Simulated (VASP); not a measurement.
# LaS (CsCl type) (Pm-3m) in VASP: a series of runs

The runs below take LaS (CsCl type) through relaxation of cell and atoms, with PBEsol.

Program: VASP 6.6.1. These are calculated values, not measurements. Logs are shortened: lines on timing, memory, paths and dates and some standing lists are left out, and cuts for length are marked.

## 1. The cell of the first run

It takes space group Pm-3m (No. 221, cubic). The conventional cell has a = 3.554 Å, b = 3.554 Å, c = 3.554 Å, α = 90.00°, β = 90.00°, γ = 90.00°. La (site symmetry m-3m) has 8 S at 3.08 Å and 6 La at 3.55 Å within 4.1 Å. Within 4.1 Å of S (site symmetry m-3m) lie 8 La at 3.08 Å and 6 S at 3.55 Å.

## 2. Relaxation of cell and atoms, PBEsol, target pressure -2.4 GPa, at which the enthalpy is minimised

Input file INCAR:

```
SYSTEM = LaS
PREC     = Accurate       ! precision mode
ENCUT    = 600            ! plane-wave cutoff, eV
EDIFF    = 1E-7           ! SCF threshold, eV
ISMEAR   = -1             ! smearing method
SIGMA    = 0.05           ! smearing width, eV
LREAL    = .FALSE.        ! projectors in reciprocal space
LASPH    = .TRUE.         ! aspherical terms in the spheres
NELM     = 60             ! most SCF steps
ALGO     = Normal         ! electronic algorithm
ISIF     = 3              ! what is computed and relaxed
LWAVE    = .FALSE.        ! write WAVECAR
LCHARG   = .FALSE.        ! write CHGCAR
GGA      = PS             ! functional
IBRION   = 2              ! ionic algorithm
NSW      = 32             ! ionic steps
EDIFFG   = -0.005         ! ionic threshold
PSTRESS  = -24.0
```

Input file KPOINTS:

```
regular mesh
0
G
  11 11 11
  0 0 0
```

Input file POSCAR:

```
LaS
1.0
    3.5538381050      0.0000000000      0.0000000000
    0.0000000000      3.5538381050      0.0000000000
    0.0000000000      0.0000000000      3.5538381050
La S
1 1
Direct
    0.0000000000      0.0000000000      0.0000000000
    0.5000000000      0.5000000000      0.5000000000
```

Potentials or basis: VASP PAW PBE potentials, release 64 (La, S).

On the command line:

```
$ cat potpaw_PBE.64/La/POTCAR potpaw_PBE.64/S/POTCAR > POTCAR
$ mpirun -np 1 vasp_std > vasp.out
```

OUTCAR:

```text
SYSTEM = LaS
   PREC = Accurate
   ENCUT = 600
   EDIFF = 1E-7
   ISMEAR = -1
   LREAL = .FALSE.
   LASPH = .TRUE.
   NELM = 60
   ISIF = 3
   GGA = PS
   IBRION = 2
   NSW = 32
   EDIFFG = -0.005
   PSTRESS = -24.0

 ion  position               nearest neighbor table
   1  0.000  0.000  0.000-   2 3.08   2 3.08   2 3.08   2 3.08   2 3.08   2 3.08   2 3.08   2 3.08

   2  0.500  0.500  0.500-   1 3.08   1 3.08   1 3.08   1 3.08   1 3.08   1 3.08   1 3.08   1 3.08

  LATTYP: Found a simple cubic cell.
 ALAT       =     3.5538381050

  Lattice vectors:

 A1 = (   3.5538381050,   0.0000000000,   0.0000000000)
 A2 = (   0.0000000000,   3.5538381050,   0.0000000000)
 A3 = (   0.0000000000,   0.0000000000,   3.5538381050)

Analysis of symmetry for initial positions (statically):
=====================================================================
 Subroutine PRICEL returns:
 Original cell was already a primitive cell.

 Routine SETGRP: Setting up the symmetry group for a
 simple cubic supercell.

 Subroutine GETGRP returns: Found 48 space group operations
 (whereof 48 operations were pure point group operations)
 out of a pool of 48 trial point group operations.

The static configuration has the point symmetry O_h .

Analysis of symmetry for dynamics (positions and initial velocities):
=====================================================================
 Subroutine PRICEL returns:
 Original cell was already a primitive cell.

 Routine SETGRP: Setting up the symmetry group for a
 simple cubic supercell.

 Subroutine GETGRP returns: Found 48 space group operations
 (whereof 48 operations were pure point group operations)
 out of a pool of 48 trial point group operations.

The dynamic configuration has the point symmetry O_h .

 Subroutine INISYM returns: Found 48 space group operations
 (whereof 48 operations are pure point group operations),
 and found     1 'primitive' translations

----------------------------------------------------------------------------------------

                                     Primitive cell

  volume of cell :      44.8841

  direct lattice vectors                    reciprocal lattice vectors
     3.553838105  0.000000000  0.000000000     0.281385919  0.000000000  0.000000000
     0.000000000  3.553838105  0.000000000     0.000000000  0.281385919  0.000000000
     0.000000000  0.000000000  3.553838105     0.000000000  0.000000000  0.281385919

  length of vectors
     3.553838105  3.553838105  3.553838105     0.281385919  0.281385919  0.281385919

  position of ions in fractional coordinates (direct lattice)
     0.000000000  0.000000000  0.000000000
     0.500000000  0.500000000  0.500000000

  ion indices of the primitive-cell ions
   primitive index   ion index
                 1           1
                 2           2

----------------------------------------------------------------------------------------

 KPOINTS: regular mesh

Automatic generation of k-mesh.
 Grid dimensions read from file:
 generate k-points for:   11   11   11

 Generating k-lattice:

  Cartesian coordinates                     Fractional coordinates (reciprocal lattice)
     0.025580538  0.000000000  0.000000000     0.090909091  0.000000000  0.000000000
     0.000000000  0.025580538  0.000000000     0.000000000  0.090909091  0.000000000
     0.000000000  0.000000000  0.025580538     0.000000000  0.000000000  0.090909091

  Length of vectors
     0.025580538  0.025580538  0.025580538

  Shift w.r.t. Gamma in fractional coordinates (k-lattice)
     0.000000000  0.000000000  0.000000000

 Subroutine IBZKPT returns following result:
 ===========================================

 Found     56 irreducible k-points:

 Following reciprocal coordinates:
            Coordinates               Weight
  0.000000  0.000000  0.000000      1.000000
  0.090909  0.000000  0.000000      6.000000
  0.181818  0.000000  0.000000      6.000000
  0.272727  0.000000  0.000000      6.000000
  0.363636  0.000000  0.000000      6.000000
  0.454545  0.000000  0.000000      6.000000
[... 16 lines left out ...]
  0.181818  0.090909  0.090909     24.000000
  0.272727  0.090909  0.090909     24.000000
 [... further k-points ...]
   k-points           NKPTS =     56   k-points in BZ     NKDIM =     56   number of bands    NBANDS=     12
   number of dos      NEDOS =    301   number of ions     NIONS =      2
   total plane-waves  NPLWV =  21952
   dimension x,y,z NGX =    28 NGY =   28 NGZ =   28
   dimension x,y,z NGXF=    56 NGYF=   56 NGZF=   56
   ions per type =               1   1
   NGX,Y,Z   is equivalent  to a cutoff of  13.10, 13.10, 13.10 a.u.
   NGXF,Y,Z  is equivalent  to a cutoff of  26.20, 26.20, 26.20 a.u.
 SYSTEM =  LaS
   PREC   = accura    normal or accurate (medium, high low for compatibility)
   ISTART =      0    job   : 0-new  1-cont  2-samecut
   ICHARG =      2    charge: 1-file 2-atom 10-const
   ISPIN  =      1    spin polarized calculation?
   LNONCOLLINEAR =      F non collinear calculations
   LSORBIT =      F    spin-orbit coupling
   LASPH  =      T    aspherical Exc in radial PAW
   ENCUT  =  600.0 eV  44.10 Ry    6.64 a.u.   7.10  7.10  7.10*2*pi/ulx,y,z
   NELM   =     60;   NELMIN=  2; NELMDL= -5     # of ELM steps
   EDIFF  = 0.1E-06   stopping-criterion for ELM
   LREAL  =      F    real-space projection
   EDIFFG = -.5E-02   stopping-criterion for IOM
   NSW    =     32    number of steps for IOM
   IBRION =      2    ionic relax: 0-MD 1-quasi-New 2-CG
   NFREE  =      1    steps in history (QN), initial steepest desc. (CG)
   ISIF   =      3    stress and relaxation
   ISYM   =      2    0-nonsym 1-usesym 2-fastsym
   POTIM  = 0.5000    time-step for ionic-motion
   TEBEG  =    0.0;   TEEND  =   0.0 temperature during run
   PSTRESS=  -24.0 pullay stress
   NELECT =      17.0000    total number of electrons
   NUPDOWN=      -1.0000    fix difference up-down
   EMIN   =  10.00;   EMAX   =-10.00  energy-range for DOS
   EFERMI =   0.00;   METHOD = LEGACY
   ISMEAR =    -1;   SIGMA  =   0.05  broadening in eV -4-tet -1-fermi 0-gaus
   EFERMI_NEDOS =   21; number of points for ismear=-14 and -15
   IALGO  =     38    algorithm
   IMIX   =      4    mixing-type and parameters
     AMIX     =   0.40;   BMIX     =  1.00
     AMIX_MAG =   1.60;   BMIX_MAG =  1.00
  volume/ion in A,a.u.               =      22.44       151.45
  Fermi-wavevector in a.u.,A,eV,Ry     =   1.184478  2.238338 19.088798  1.402987
  Thomas-Fermi vector in A             =   2.320691
   LORBIT       =      0    0 simple, 1 ext, 2 COOP (PROOUT), +10 PAW based schemes
   GGA     = PS    functional components
   LHFCALC =     F    Hartree Fock is set to
   AEXX    =    0.0000 exact exchange contribution
   IVDW    =     0    specifies the selected vdW correction
   LEPSILON=     F    determine dielectric tensor
   LRPA    =     F    only Hartree local field effects (RPA)
 conjugate gradient relaxation of ions
 non-spin polarized calculation
  energy-cutoff  :      600.00
  volume of cell :       44.88
 maximum number of plane-waves:      1509
   NGX = 15   NGY = 15   NGZ = 15

 number of electron      16.9999997 magnetization

 Free energy of the ion-electron system (eV)
  ---------------------------------------------------
  ext. energy  EPLUGINS =         0.00000000
  ---------------------------------------------------
  free energy    TOTEN  =       -13.63783041 eV

  energy without entropy =      -13.62531036  energy(sigma->0) =      -13.63157039

 E-fermi :   9.9914     XC(G=0): -10.8463

 val. band max:        9.9726487666   @ k =   0.2727   0.2727   0.0000
 cond. band min:      10.0091944423   @ k =   0.4545   0.2727   0.0000
 fundamental gap:      0.0365456758
 Fermi energy:         9.9913753064

 k-point     1 :       0.0000    0.0000    0.0000
  band No.  band energies     occupation
      1     -23.1416      2.00000
      2      -6.3540      2.00000
      3      -6.3540      2.00000
      4      -6.3540      2.00000
      5      -3.9840      2.00000
      6       7.5466      2.00000
      7       7.5466      2.00000
      8       7.5466      2.00000
      9       8.2395      2.00000
     10       8.2395      2.00000
     11      11.7122      0.00000
     12      11.7122      0.00000

 k-point     2 :       0.0909    0.0000    0.0000
  band No.  band energies     occupation
      1     -23.1311      2.00000
      2      -6.5512      2.00000
      3      -6.3411      2.00000
      4      -6.3411      2.00000
      5      -3.8141      2.00000
      6       6.9974      2.00000
      7       7.4783      2.00000
      8       7.4783      2.00000
      9       8.3039      2.00000
     10       8.7210      2.00000
     11      11.6806      0.00000
     12      11.7080      0.00000

 k-point     3 :       0.1818    0.0000    0.0000
  band No.  band energies     occupation
      1     -23.1027      2.00000
      2      -6.9921      2.00000
      3      -6.3062      2.00000
      4      -6.3062      2.00000
      5      -3.4345      2.00000
      6       6.0859      2.00000
      7       7.2938      2.00000
      8       7.2938      2.00000
      9       8.4912      2.00000
     10       9.5972      1.99925
     11      11.5781      0.00000
     12      11.7004      0.00000
[... 286 lines left out ...]
 k-point    23 :       0.1818    0.0909    0.0909
  band No.  band energies     occupation
      1     -23.0822      2.00000
      2      -6.9729      2.00000
      3      -6.4656      2.00000
      4      -6.4020      2.00000
      5      -3.2603      2.00000
      6       6.0614      2.00000
      7       6.9105      2.00000
      8       7.0167      2.00000
      9       9.0838      2.00000
     10       9.7960      1.96058
     11      11.5714      0.00000
     12      11.6327      0.00000

 k-point    24 :       0.2727    0.0909    0.0909
  band No.  band energies     occupation
      1     -23.0450      2.00000
      2      -7.4068      2.00000
      3      -6.4088      2.00000
      4      -6.3530      2.00000
      5      -2.9507      2.00000
      6       5.2691      2.00000
      7       6.6877      2.00000
      8       7.0133      2.00000
      9       9.2679      2.00000
     10      10.7127      0.00000
     11      11.4676      0.00000
     12      11.5868      0.00000

 [... further k-points ...]

------------------------ aborting loop because EDIFF is reached ----------------------------------------

  FORCE on cell =-STRESS in cart. coord.  units (eV):
  Direction    XX          YY          ZZ          XY          YZ          ZX
  --------------------------------------------------------------------------------------
  -------------------------------------------------------------------------------------
  Total       -0.6770113     -0.6770113     -0.6770113      0.0000000     -0.0000000      0.0000000
  in kB      -24.1664899    -24.1664899    -24.1664899      0.0000000     -0.0000000      0.0000000
  external PRESSURE =      -0.1664899 kB  Pullay stress =     -24.0000000 kB

 VOLUME and BASIS-vectors are now :
 -----------------------------------------------------------------------------
  energy-cutoff  :      600.00
  volume of cell :       44.88
      direct lattice vectors                 reciprocal lattice vectors
     3.553838105  0.000000000  0.000000000     0.281385919  0.000000000  0.000000000
     0.000000000  3.553838105  0.000000000     0.000000000  0.281385919  0.000000000
     0.000000000  0.000000000  3.553838105     0.000000000  0.000000000  0.281385919

 POSITION                                       TOTAL-FORCE (eV/Angst)
 -----------------------------------------------------------------------------------
      0.00000      0.00000      0.00000         0.000000      0.000000      0.000000
      1.77692      1.77692      1.77692         0.000000      0.000000      0.000000
 -----------------------------------------------------------------------------------
    total drift:                               -0.000000      0.000000      0.000000

  FREE ENERGIE OF THE ION-ELECTRON SYSTEM (eV)
  ---------------------------------------------------
  free  energy   TOTEN  =       -13.6378304129 eV

  energy  without entropy=      -13.6253103574  energy(sigma->0) =      -13.63157039

  enthalpy is  TOTEN    =       -14.3101775784 eV   P V=       -0.6723471654

 reached required accuracy - stopping structural energy minimisation
```

It took 22 s on 1 thread of Intel Xeon 8481C, shared host; peak memory 0.2 GiB.

What came out:

```
Free energy             : -13.6378 eV
Pressure after relaxing : -2.4 GPa
Band gap on the k mesh  : zero (an odd number of electrons rules out a gap without spin polarisation)
```

Final structure:
```
La S
1.0
     3.55384    0.00000    0.00000
     0.00000    3.55384    0.00000
     0.00000    0.00000    3.55384
La S
1 1
Direct
  0.00000 0.00000 0.00000
  0.50000 0.50000 0.50000
```

Levels at points of the mesh, in eV from the Fermi level:
| k point | band 7 | band 8 | band 9 | band 10 | band 11 | band 12 |
| --- | --- | --- | --- | --- | --- | --- |
| (0.00, 0.00, 0.00) | -2.44 | -2.44 | -1.75 | -1.75 | 1.72 | 1.72 |

Caveat: the relaxation stopped at its first step, so nothing moved; the cell is relaxed towards a set pressure, so the run minimises the enthalpy, not the energy; the PAW data sets were made with another functional, which shifts forces and pressure a little; spin-orbit coupling is left out, which moves the levels of the heavy elements; an odd number of electrons without spin polarisation forces a metal; a magnetic or distorted state may lie lower.

## 3. Relaxation of cell and atoms, PBEsol, target pressure -2.4 GPa, at which the enthalpy is minimised

This run uses another cell than the first one, of 23.30 Å³/atom.

Input file INCAR:

```
PREC = Accurate
ENCUT = 600
EDIFF = 1E-6
ISMEAR = -1
SIGMA = 0.05
LREAL = False
LASPH = True
NELM = 100
ALGO = Normal
ISIF = 3
LWAVE = False
LCHARG = False
GGA = PS
IBRION = 2
NSW = 60
EDIFFG = -0.005
PSTRESS = -24.0
```

Input file KPOINTS:

```
regular mesh
0
Gamma
  11 11 11
```

Input file POSCAR:

```
LaS
1.0
    3.5983574353      0.0000000000      0.0000000000
    0.0000000000      3.5983574353      0.0000000000
    0.0000000000      0.0000000000      3.5983574353
La S
1 1
Direct
    0.0000000000      0.0000000000      0.0000000000
    0.5000000000      0.5000000000      0.5000000000
```

Potentials or basis: VASP PAW PBE potentials, release 64 (La, S).

On the command line:

```
$ cat potpaw_PBE.64/La/POTCAR potpaw_PBE.64/S/POTCAR > POTCAR
$ mpirun -np 1 vasp_std > vasp.out
```

Wall time 62 s (1 thread of Intel Xeon 8481C, shared host); peak memory 0.22 GiB.

It converged, with:

```yaml
Free_energy: -13.6381 eV
Relaxed_volume: 22.44 Å³/atom
Relaxed_cell: a = 3.554 Å, b = 3.554 Å, c = 3.554 Å, α = 90.00°, β = 90.00°, γ = 90.00°
Space_group_after_relaxing_to_0.1_Å: Pm-3m (No. 221)
Energy_change_on_relaxing_the_run_minimises_the_enthalpy: -20.3 meV/atom
Ionic_steps: 3
Pressure_after_relaxing: -2.4 GPa
Band_gap_on_the_k_mesh: zero (an odd number of electrons rules out a gap without spin polarisation)
```

Step by step:
| step | energy change (eV) | largest force (eV/Å) | pressure (GPa) | volume (Å³) |
| --- | --- | --- | --- | --- |
| 1 | 0.0000 | 0.0000 | -5.10 | 46.59 |
| 2 | -0.0495 | 0.0000 | -0.78 | 44.00 |
| 3 | -0.0407 | 0.0000 | -2.41 | 44.88 |

Final structure:
```yaml
crystal:
  lattice:
    - [3.55364, 0.00000, 0.00000]
    - [0.00000, 3.55364, 0.00000]
    - [0.00000, 0.00000, 3.55364]
  atoms:
    - { symbol: La, position: [0.00000, 0.00000, 0.00000] }
    - { symbol: S, position: [0.50000, 0.50000, 0.50000] }
```

Levels at points of the mesh, in eV from the Fermi level:
| k point | band 6 | band 7 | band 8 | band 9 | band 10 | band 11 | band 12 |
| --- | --- | --- | --- | --- | --- | --- | --- |
| (0.00, 0.00, 0.00) | -2.44 | -2.44 | -2.44 | -1.75 | -1.75 | 1.72 | 1.72 |

Caveat: the cell is relaxed towards a set pressure, so the run minimises the enthalpy, not the energy; the PAW data sets were made with another functional, which shifts forces and pressure a little; spin-orbit coupling is left out, which moves the levels of the heavy elements; an odd number of electrons without spin polarisation forces a metal; a magnetic or distorted state may lie lower.

The gap in the log of VASP goes by the Fermi energy; the results here count the filled bands.